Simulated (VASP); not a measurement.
Computed with r2SCAN+rVV10 with spin-orbit coupling, VASP's PBE PAW potentials (set 64) (plane waves; VASP).

VASP input:

KPOINTS:
```
Automatic mesh
0
Gamma
5 5 5
0 0 0
```

POSCAR:
```
BaTiO3
1
    3.9815895568     0.0000000000     0.0000000000
    0.0000000000     3.9815895568    -0.0000000000
    0.0000000000     0.0000000000     4.0843069774
Ba Ti O
1 1 3
Direct
  0.0000000000   0.0000000000   0.0077057215
  0.5000000000   0.5000000000   0.4904599982
  0.5000000000   0.5000000000   0.0382185480
  1.0000000000   0.5000000000   0.5243078662
  0.5000000000   0.0000000000   0.5243078662
```

File KPOINTS_OPT:
```
k-points along high-symmetry lines
5
Line-mode
Reciprocal
  0.000000   0.000000   0.000000 ! GAMMA
  0.000000   0.500000   0.000000 ! X

  0.000000   0.500000   0.000000 ! X
  0.500000   0.500000   0.000000 ! M

  0.500000   0.500000   0.000000 ! M
  0.000000   0.000000   0.000000 ! GAMMA

  0.000000   0.000000   0.000000 ! GAMMA
  0.000000   0.000000   0.500000 ! Z

  0.000000   0.000000   0.500000 ! Z
  0.000000   0.500000   0.500000 ! R

  0.000000   0.500000   0.500000 ! R
  0.500000   0.500000   0.500000 ! A

  0.500000   0.500000   0.500000 ! A
  0.000000   0.000000   0.500000 ! Z

  0.000000   0.500000   0.000000 ! X
  0.000000   0.500000   0.500000 ! R

  0.500000   0.500000   0.000000 ! M
  0.500000   0.500000   0.500000 ! A
```

**INCAR**
```
# general
SYSTEM     = BaTiO3
PREC       = Accurate
ENCUT      = 520
LREAL      = .FALSE.
LASPH      = .TRUE.

# electronic loop
EDIFF      = 1E-6
NELM       = 100
ALGO       = Normal
LMAXMIX    = 4
LMIXTAU    = .TRUE.

# smearing
ISMEAR     = 0
SIGMA      = 0.05

# functional
METAGGA    = R2SCAN
LUSE_VDW   = .TRUE.
BPARAM     = 11.95
CPARAM     = 0.0093
GGA_COMPAT = .FALSE.

# spin
MAGMOM     = 15*0
LSORBIT    = .TRUE.

# output
LWAVE      = .FALSE.
LCHARG     = .FALSE.
```

POTCAR, in this order: Ba_sv Ti_sv O (PBE.64 set). Program: vasp_ncl.

Output of the run:

File OSZICAR:
```
       N       E                     dE             d eps       ncg     rms          rms(c)
DAV:   1     0.485105180741E+03    0.48511E+03   -0.20601E+04  2880   0.185E+03
DAV:   2    -0.120221771761E+02   -0.49713E+03   -0.47368E+03  3208   0.533E+02
DAV:   3    -0.908922287865E+02   -0.78870E+02   -0.76733E+02  3992   0.198E+02
DAV:   4    -0.960360565179E+02   -0.51438E+01   -0.51361E+01  4216   0.484E+01
DAV:   5    -0.963039683177E+02   -0.26791E+00   -0.26781E+00  4224   0.926E+00    0.239E+01
DAV:   6    -0.730244596154E+02    0.23280E+02   -0.44503E+01  4240   0.807E+01    0.748E+00
DAV:   7    -0.727012725893E+02    0.32319E+00   -0.59810E+00  3840   0.168E+01    0.446E+00
DAV:   8    -0.749867782725E+02   -0.22855E+01   -0.15907E+00  3360   0.116E+01    0.215E+00
DAV:   9    -0.729610200875E+02    0.20258E+01   -0.13049E+00  3216   0.945E+00    0.109E+00
DAV:  10    -0.735280596377E+02   -0.56704E+00   -0.43408E-01  3344   0.546E+00    0.520E-01
DAV:  11    -0.733998653243E+02    0.12819E+00   -0.74622E-02  3600   0.245E+00    0.261E-01
DAV:  12    -0.735266155047E+02   -0.12675E+00   -0.62895E-02  3264   0.225E+00    0.142E-01
DAV:  13    -0.735315630986E+02   -0.49476E-02   -0.41598E-03  3840   0.531E-01    0.104E-01
DAV:  14    -0.735308486945E+02    0.71440E-03   -0.10218E-03  3184   0.350E-01    0.518E-02
DAV:  15    -0.735319400241E+02   -0.10913E-02   -0.49994E-04  3200   0.253E-01    0.286E-02
DAV:  16    -0.735320049736E+02   -0.64949E-04   -0.99906E-05  4152   0.865E-02    0.180E-02
DAV:  17    -0.735320302919E+02   -0.25318E-04   -0.31175E-05  3136   0.504E-02    0.118E-02
DAV:  18    -0.735320269154E+02    0.33765E-05   -0.10908E-05  3072   0.357E-02    0.551E-03
DAV:  19    -0.735320325334E+02   -0.56180E-05   -0.72003E-06  3208   0.278E-02    0.228E-03
DAV:  20    -0.735320333152E+02   -0.78179E-06   -0.13467E-06  2376   0.122E-02
   1 F= -.73532033E+02 E0= -.73532033E+02  d E =-.254808E-11  mag=    -0.0000    -0.0000    -0.0000
       N       E                     dE             ncg
       N       E                     dE             ncg
```

**OUTCAR**
```
------------------------ aborting loop because EDIFF is reached ----------------------------------------
  FORCE on cell =-STRESS in cart. coord.  units (eV):
  Direction    XX          YY          ZZ          XY          YZ          ZX
  --------------------------------------------------------------------------------------
  Total        0.0326137      0.0326137     -0.0257540      0.0000000      0.0000000      0.0000000
  in kB        0.8070113      0.8070113     -0.6372712      0.0000000      0.0000000      0.0000000
  external PRESSURE =       0.3255838 kB  Pullay stress =       0.0000000 kB
  volume of cell :       64.75
      direct lattice vectors                 reciprocal lattice vectors
     3.981589557  0.000000000  0.000000000     0.251155973  0.000000000  0.000000000
     0.000000000  3.981589557  0.000000000     0.000000000  0.251155973  0.000000000
     0.000000000  0.000000000  4.084306977     0.000000000  0.000000000  0.244839579
 POSITION                                       TOTAL-FORCE (eV/Angst)
 -----------------------------------------------------------------------------------
      0.00000      0.00000      0.03147        -0.000000      0.000000     -0.007647
      1.99079      1.99079      2.00319         0.000000      0.000000      0.001357
      1.99079      1.99079      0.15610         0.000000     -0.000000     -0.011392
      0.00000      1.99079      2.14143         0.000000      0.000000      0.008841
      1.99079      0.00000      2.14143         0.000000      0.000000      0.008841
 -----------------------------------------------------------------------------------
    total drift:                                0.000000      0.000000      0.002468
  FREE ENERGIE OF THE ION-ELECTRON SYSTEM (eV)
  ---------------------------------------------------
  free  energy   TOTEN  =       -73.5320333152 eV

  energy  without entropy=      -73.5320333152  energy(sigma->0) =      -73.53203332

 Ion:    1  E_soc:     -0.3623782

 Ion:    2  E_soc:     -0.0097106

 Ion:    3  E_soc:     -0.0002459

 Ion:    4  E_soc:     -0.0002408

 Ion:    5  E_soc:     -0.0002408
```
(Selected blocks of OUTCAR.)

File OUTCAR:
```
 val. band max:        3.3691915602   @ k =  -0.4000  -0.4000  -0.2000

 cond. band min:       5.7410386744   @ k =   0.0000   0.0000   0.0000


 Fermi energy:         3.5986220988

 k-point     1 :       0.0000    0.0000    0.0000
  band No.  band energies     occupation
      1     -55.2513      1.00000
      2     -55.2513      1.00000
      3     -30.8734      1.00000
      4     -30.8734      1.00000
      5     -30.2441      1.00000
      6     -30.2441      1.00000
      7     -30.1927      1.00000
      8     -30.1927      1.00000
      9     -22.0618      1.00000
     10     -22.0618      1.00000
     11     -14.3942      1.00000
     12     -14.3942      1.00000
     13     -13.8152      1.00000
     14     -13.8152      1.00000
     15     -13.7266      1.00000
     16     -13.7266      1.00000
     17      -8.0668      1.00000
     18      -8.0668      1.00000
     19      -6.2545      1.00000
     20      -6.2545      1.00000
     21      -6.2202      1.00000
     22      -6.2202      1.00000
     23       0.9453      1.00000
     24       0.9453      1.00000
     25       1.1381      1.00000
     26       1.1381      1.00000
     27       1.1796      1.00000
     28       1.1796      1.00000
     29       2.0849      1.00000
     30       2.0849      1.00000
     31       2.1068      1.00000
     32       2.1068      1.00000
     33       2.2932      1.00000
     34       2.2932      1.00000
     35       2.9622      1.00000
     36       2.9622      1.00000
     37       3.1154      1.00000
     38       3.1154      1.00000
     39       3.1668      1.00000
     40       3.1668      1.00000
     41       5.7410      0.00000
     42       5.7410      0.00000
     43       6.0881      0.00000
     44       6.0881      0.00000
     45       6.1129      0.00000
     46       6.1129      0.00000
     47       7.8832      0.00000
     48       7.8835      0.00000

 k-point     2 :       0.2000    0.0000    0.0000
  band No.  band energies     occupation
...
```

The structure comes from a measured BaTiO3 entry (P4mm) of the Crystallography Open Database, whose conditions weren't checked. It was relaxed first. The band edges printed above are those of the 5×5×5 mesh, which misses the zone corner A. Along the band path the valence band maximum lies there, at 3.562 eV, so the gap is indirect (A to Γ) and 2.18 eV wide, less than the mesh alone suggests.
